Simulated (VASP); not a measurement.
Input:

```xyz
20
Lattice="6.5605 0.0000 0.0000 0.0000 6.2083 0.0000 0.0000 0.0000 24.3424" Properties=species:S:1:pos:R:3 pbc="T T T"
Zn     0.7534     0.1980     8.8258
Zn     5.8071     3.3022     8.8258
Zn     4.4013     6.1306    10.2205
Zn     2.1592     3.0265    10.2205
Zn     1.1071     6.1537    12.1712
Zn     5.4534     3.0496    12.1712
Zn     4.4013     6.1306    14.1219
Zn     2.1592     3.0265    14.1219
Zn     0.7534     0.1980    15.5166
Zn     5.8071     3.3022    15.5166
S      1.1747     2.3185     8.2653
S      5.3858     5.4227     8.2653
S      4.3670     2.2683    10.2750
S      2.1934     5.3725    10.2750
S      1.1013     2.2809    12.1712
S      5.4592     5.3851    12.1712
S      4.3670     2.2683    14.0674
S      2.1934     5.3725    14.0674
S      1.1747     2.3185    16.0771
S      5.3858     5.4227    16.0771
```

Level of theory: PBEsol GGA, VASP's PBE PAW potentials (set 64) (plane waves; VASP). Run with PREC = Normal, LREAL = Auto, 400 eV cut-off, 3×4×1 Γ-centred mesh, Gaussian smearing of 0.050 eV, potentials Zn S.

Question: Estimate the energy per atom (σ→0), band gap (on the k-mesh) with the smallest direct gap where there is one.

Answer: 
```yaml
band gap (on the k-mesh): 2.62 eV
smallest direct gap (on the k-mesh): 2.62 eV
energy per atom (σ→0): -3.670 eV/atom
```

The cell is a thin slab with vacuum, built from ZnS (wurtzite, the high-temperature form): (110) face.
